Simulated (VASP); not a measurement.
# TeW2 with optB86b-vdW: from relaxation to properties

Aim: relax TeW2, then compute properties on the relaxed cell. The steps: rough relaxation of the start cell, relaxing cell and atoms (optB86b-vdW), second relaxation, density, ELF and potential (optB86b-vdW) and band structure (optB86b-vdW). The cell is invented: other elements were put on sites of a known structure type. It may not be a known or stable phase. The atoms of the start are displaced at random from the sites of a Fm-3m cell.

Main program and level: VASP 6.6.1; optB86b-vdW, no spin polarisation; plane waves and PAW (Te, W); invented cell.

**1. Starting point**

Before any relaxation, the start is as follows. Symmetry: P1, No. 1, triclinic system. Conventional cell: a = 4.426 Å, b = 4.426 Å, c = 4.426 Å, α = 60.00°, β = 60.00°, γ = 60.00°. Nearest to Te lie 8 W at 2.68 to 2.73 Å. Nearest to W lie 4 Te at 2.70 to 2.73 Å. Nearest to W lie 4 Te at 2.68 to 2.73 Å. Farther neighbours and most contacts between anions are not listed.

Coordinates:

```cif
data_structure
_symmetry_space_group_name_H-M 'P 1'
_symmetry_Int_Tables_number 1
_cell_length_a 4.4264
_cell_length_b 4.4264
_cell_length_c 4.4264
_cell_angle_alpha 60.000
_cell_angle_beta 60.000
_cell_angle_gamma 60.000
_cell_volume 61.33
loop_
_atom_site_label
_atom_site_type_symbol
_atom_site_fract_x
_atom_site_fract_y
_atom_site_fract_z
_atom_site_occupancy
Te1 Te 0.00078 0.99904 0.00043 1
W2 W 0.25060 0.25297 0.25080 1
W3 W 0.74316 0.75377 0.75265 1
```

**2. Rough relaxation of the start cell**

The start is only an estimate, so a cheap relaxation brings it near a minimum before any careful run. optB86b-vdW pairs nonlocal correlation with a less repulsive exchange of B86b form. LUSE_VDW switches on a nonlocal correlation term for dispersion.

INCAR

```
SYSTEM = TeW2
PREC = Normal
ENCUT = 400
EDIFF = 1E-05
NELM = 60
ISMEAR = 1
SIGMA = 0.2
LREAL = .FALSE.
ALGO = Fast
GGA = MK
AGGAC = 0
LUSE_VDW = .TRUE.
PARAM1 = 0.1234
PARAM2 = 1
LASPH = .TRUE.
NBANDS = 15
LORBIT = 11
LWAVE = .FALSE.
LCHARG = .FALSE.
IBRION = 2
NSW = 40
ISIF = 3
EDIFFG = -0.04
```

POSCAR

```
TeW2
1.0
    0.0000000000      3.1299451300      3.1299451300
    3.1299451300      0.0000000000      3.1299451300
    3.1299451300      3.1299451300      0.0000000000
Te W
1 2
Direct
    0.0007850000     -0.0009630000      0.0004310000
    0.2505980000      0.2529680000      0.2508010000
    0.7431580000      0.7537750000      0.7526550000
```

KPOINTS

```
Automatic mesh
0
Gamma
5 5 5
0 0 0
```

The projector-augmented-wave data sets are Te and W (PBE family, release 64).

Started as:

```
mpirun -np 1 vasp_std
```

Log:

```text
[banner, memory and clock lines left out]
running    1 mpi-ranks, on    1 nodes
[...]
|                                                                             |
|               ----> ADVICE to this user running VASP <----                  |
|                                                                             |
|     You have switched on vdW-DFT.                                           |
|     This routine was written and supplied by Jiri Klimes. We recommend      |
|     that you carefully read and cite the following publications:            |
|       J. Klimes, D.R. Bowler, A. Michelides                                 |
|          J. Phys.: Cond Matt. 22 022201 (2010)                              |
|       J. Klimes, D.R. Bowler, A. Michelides                                 |
|          Phys. Rev. B. 83, 195131 (2011)                                    |
|     and references therein.                                                 |
|                                                                             |

|                                                                             |
|               ----> ADVICE to this user running VASP <----                  |
|                                                                             |
|     You enforced a specific xc type in the INCAR file but a different       |
|     [... a line on the potential file left out ...]
|     I HOPE YOU KNOW WHAT YOU ARE DOING!                                     |
|                                                                             |

 LDA part: xc-table for (Slater+PW92), standard interpolation
 POSCAR, INCAR and KPOINTS ok, starting setup
[...]
entering main loop
       N       E                     dE             d eps       ncg     rms          rms(c)
DAV:   1     0.501457727379E+02    0.50146E+02   -0.61815E+03  1898   0.809E+02
DAV:   2    -0.157589808347E+02   -0.65905E+02   -0.61094E+02  2534   0.196E+02
DAV:   3    -0.191293721223E+02   -0.33704E+01   -0.32487E+01  2615   0.394E+01
DAV:   4    -0.191864990841E+02   -0.57127E-01   -0.57049E-01  2179   0.567E+00
[...]
RMM:  12    -0.183922347526E+02    0.30893E-04   -0.60250E-04  1920   0.136E-01    0.145E-01
RMM:  13    -0.183922009443E+02    0.33808E-04   -0.15868E-04  1915   0.921E-02    0.543E-02
RMM:  14    -0.183922051243E+02   -0.41799E-05   -0.53962E-05  1797   0.376E-02
   1 F= -.18392205E+02 E0= -.18393849E+02  d E =-.183922E+02
[... from here on, the cycles between the ionic steps are left out ...]
   2 F= -.18332266E+02 E0= -.18334152E+02  d E =0.599390E-01
   4 F= -.18410588E+02 E0= -.18412396E+02  d E =-.183828E-01
   7 F= -.18415749E+02 E0= -.18417007E+02  d E =-.258457E-02
  10 F= -.18529581E+02 E0= -.18530140E+02  d E =-.116417E+00
  13 F= -.18606882E+02 E0= -.18607480E+02  d E =-.193718E+00
  16 F= -.18609810E+02 E0= -.18610837E+02  d E =-.240556E-04
  19 F= -.18610272E+02 E0= -.18611236E+02  d E =-.486178E-03
  22 F= -.18611452E+02 E0= -.18611834E+02  d E =-.166605E-02
  25 F= -.18623145E+02 E0= -.18623458E+02  d E =-.116929E-01
  28 F= -.18718047E+02 E0= -.18717985E+02  d E =-.106595E+00
  31 F= -.19215113E+02 E0= -.19212786E+02  d E =-.603661E+00
  34 F= -.19394655E+02 E0= -.19392291E+02  d E =-.181560E+00
  37 F= -.20201223E+02 E0= -.20200384E+02  d E =-.233832E+00
  39 F= -.20344591E+02 E0= -.20343865E+02  d E =-.109065E+00
  40 F= -.20612723E+02 E0= -.20613536E+02  d E =-.377197E+00
[...]
opt :   3.1323  next Energy=   -20.795398 (dE=-0.560E+00)
```

It took 17 min on 1 MPI rank of AMD EPYC 7R43, shared host; peak memory 0.28 GiB.

Lines that name or quote the potential files are left out of all logs, and their timing lines are given in words.

OUTCAR, selected parts (step 2):

```text
 k-point     1 :       0.0000    0.0000    0.0000
  band No.  band energies     occupation
    ...
      5       5.4034      2.00000
      6       5.7310      2.00000
      7       5.7391      2.00000
      8       6.5635      2.00000
      9       7.7420      2.06370
     10       9.5603     -0.00000
     11       9.8686     -0.00000
     12      10.2786     -0.00000
     13      10.6371     -0.00000
     14      11.5063     -0.00000
    ...

Total vdW correction in eV:      2.8911811

  Total        1.1916349      0.6520152      0.4572602     -1.1185233     -0.0487853     -1.8435834
  in kB       31.6474386     17.3162185     12.1439162    -29.7057392     -1.2956409    -48.9618847
  external PRESSURE =      20.3691911 kB  Pullay stress =       0.0000000 kB

 POSITION                                       TOTAL-FORCE (eV/Angst)
 -----------------------------------------------------------------------------------
      2.20557      2.55263     -0.20673         0.096003     -0.106969     -0.305404
      0.50899      1.95409      2.01103         0.744728     -0.092976      0.211528
      2.52277      4.13775      4.28788        -0.840731      0.199945      0.093876
 -----------------------------------------------------------------------------------
    total drift:                                0.000683     -0.001321     -0.001962

  FREE ENERGIE OF THE ION-ELECTRON SYSTEM (eV)
  ---------------------------------------------------
  free  energy   TOTEN  =       -20.6127226939 eV

  energy  without entropy=      -20.6151636502  energy(sigma->0) =      -20.61353635

Total vdW correction in eV:      2.8912378

[... 19 further parts left out ...]
[key lines of the parts left out:]
E-fermi :   7.9590
```

The relaxation used up its NSW steps before forces and stress met EDIFFG.

The next step goes on from the cell that it reached.

**3. Relaxing cell and atoms (optB86b-vdW)**

Properties are meant for the cell that this level of theory prefers, so cell and atoms are relaxed first (ISIF = 3) until forces and stress are small; EDIFFG sets the threshold.

INCAR

```
SYSTEM = TeW2
PREC = Accurate
ENCUT = 400
EDIFF = 1E-06
NELM = 100
ISMEAR = 1
SIGMA = 0.2
LREAL = .FALSE.
ALGO = Normal
GGA = MK
AGGAC = 0
LUSE_VDW = .TRUE.
PARAM1 = 0.1234
PARAM2 = 1
LASPH = .TRUE.
NBANDS = 15
LORBIT = 11
LWAVE = .FALSE.
LCHARG = .FALSE.
IBRION = 2
NSW = 60
ISIF = 3
EDIFFG = -0.01
```

POSCAR

```
TeW2
1.0
   -1.4708675238      3.8707094796      3.9289210554
    2.2685338595     -0.3195138361      2.6646500550
    2.2049717195      2.5531674313     -0.2471905453
Te W
1 2
Direct
    0.0042335415      0.0084244484      0.9944263883
    0.3683070594      0.2335674889      0.2362212403
    0.6220003990      0.7637880627      0.7732393714
```

KPOINTS

```
Automatic mesh
0
Gamma
4 7 7
0 0 0
```

Started as:

```
mpirun -np 1 vasp_std
```

Log:

```text
[banner, memory and clock lines left out]
running    1 mpi-ranks, on    1 nodes
[...]
[... a notice as in an earlier step ...]

 [... a notice as in an earlier step ...]

 LDA part: xc-table for (Slater+PW92), standard interpolation
 POSCAR, INCAR and KPOINTS ok, starting setup
[...]
entering main loop
       N       E                     dE             d eps       ncg     rms          rms(c)
DAV:   1     0.500745270760E+02    0.50075E+02   -0.62284E+03  2978   0.810E+02
DAV:   2    -0.180381058223E+02   -0.68113E+02   -0.62235E+02  3998   0.196E+02
DAV:   3    -0.216486356760E+02   -0.36105E+01   -0.34922E+01  4160   0.405E+01
DAV:   4    -0.217097213228E+02   -0.61086E-01   -0.61021E-01  3372   0.590E+00
[...]
DAV:  12    -0.206251788228E+02    0.69136E-05   -0.48390E-05  4252   0.499E-02    0.105E-02
DAV:  13    -0.206251777828E+02    0.10401E-05   -0.23670E-06  2675   0.118E-02    0.452E-03
DAV:  14    -0.206251776576E+02    0.12516E-06   -0.21601E-07  1716   0.371E-03
   1 F= -.20625178E+02 E0= -.20625325E+02  d E =-.206252E+02
[... from here on, the cycles between the ionic steps are left out ...]
   2 F= -.20706285E+02 E0= -.20706873E+02  d E =-.811077E-01
   6 F= -.20881992E+02 E0= -.20880966E+02  d E =-.163678E+00
  11 F= -.20902294E+02 E0= -.20901781E+02  d E =-.714281E-02
  16 F= -.20911980E+02 E0= -.20913296E+02  d E =-.254669E-02
  21 F= -.20915403E+02 E0= -.20916535E+02  d E =-.327303E-02
  26 F= -.20921417E+02 E0= -.20922024E+02  d E =-.206685E-03
  31 F= -.20931473E+02 E0= -.20931297E+02  d E =-.102623E-01
  36 F= -.21003978E+02 E0= -.21002852E+02  d E =-.590787E-01
  41 F= -.21070320E+02 E0= -.21069267E+02  d E =-.347502E-01
  46 F= -.21141825E+02 E0= -.21140129E+02  d E =-.846590E-02
  51 F= -.21151117E+02 E0= -.21149616E+02  d E =-.574291E-02
  56 F= -.21158365E+02 E0= -.21158719E+02  d E =-.125616E-02
  59 F= -.21160447E+02 E0= -.21160679E+02  d E =-.495735E-03
  60 F= -.21160676E+02 E0= -.21160602E+02  d E =-.725021E-03
[...]
opt :   1.8006  next Energy=   -21.160754 (dE=-0.803E-03)
```

The job ended after 50 min (1 MPI rank; peak memory 0.35 GiB).

Parts of OUTCAR (step 3):

```text
 k-point     1 :       0.0000    0.0000    0.0000
  band No.  band energies     occupation
    ...
      5       7.1857      2.00000
      6       7.6183      2.00000
      7       7.8786      2.00000
      8       7.9147      2.00000
      9       8.0655      2.00000
     10       9.3888     -0.01272
     11       9.6722     -0.00001
     12      10.8096     -0.00000
     13      12.2329     -0.00000
     14      13.7795      0.00000
    ...

Total vdW correction in eV:      2.5661199

  Total       -0.2836655     -0.2172438     -0.1064525     -0.0599277     -0.0131418      0.0940838
  in kB       -8.2092578     -6.2870196     -3.0807279     -1.7343032     -0.3803226      2.7227766
  external PRESSURE =      -5.8590018 kB  Pullay stress =       0.0000000 kB

 POSITION                                       TOTAL-FORCE (eV/Angst)
 -----------------------------------------------------------------------------------
     -1.65612      4.03726      4.03959        -0.001771     -0.010329     -0.006262
      0.42718      2.02857      2.07587        -0.039469     -0.006768      0.068187
      1.41102      4.00809      3.99045         0.041241      0.017097     -0.061925
 -----------------------------------------------------------------------------------
    total drift:                               -0.000022     -0.000090      0.000031

  FREE ENERGIE OF THE ION-ELECTRON SYSTEM (eV)
  ---------------------------------------------------
  free  energy   TOTEN  =       -21.1606762708 eV

  energy  without entropy=      -21.1604542943  energy(sigma->0) =      -21.16060228

Total vdW correction in eV:      2.5661638

[... 1 part as in an earlier step ...]

[... 18 further parts left out ...]
[key lines of the parts left out:]
E-fermi :   8.9751
```

CONTCAR:

```
TeW2
   1.00000000000000
    -1.6681477501519235    4.0394763416678066    4.0405608301149103
     1.7402487075653270   -0.5869088488042377    2.5915985434614868
     1.7521400527575730    2.5972258298706685   -0.5575617996151199
  Te              W
     1     2
Direct
     0.9982920628343588    0.0028143281290916    0.0024408211231439
     0.3605611045893544    0.3008644137350567    0.2882580502724986
     0.6356878324762905    0.7021012581358531    0.7131881286043567
```

The relaxation used up its NSW steps before forces and stress met EDIFFG.

(Part 1 of 3 ends here.)

[Lines on the potential files, build, host, timing and source positions are cut from VASP's logs without a mark.]

[Logs are printed without paths, hosts, clocks, repeated set-up lines and the standing remarks that a program may print on its own settings, such as how far it seeks lower states.]

[Hosts, paths, dates, database ids (printed as entryN), source tags and the programs' standing remarks are cut or masked in the printed files.]

[A measured line is paired with the nearest computed mode of its activity, which favours agreement.]

[In band tables of VASP the shares of atoms and orbitals are scaled to a sum of 1 inside the atoms' spheres.]
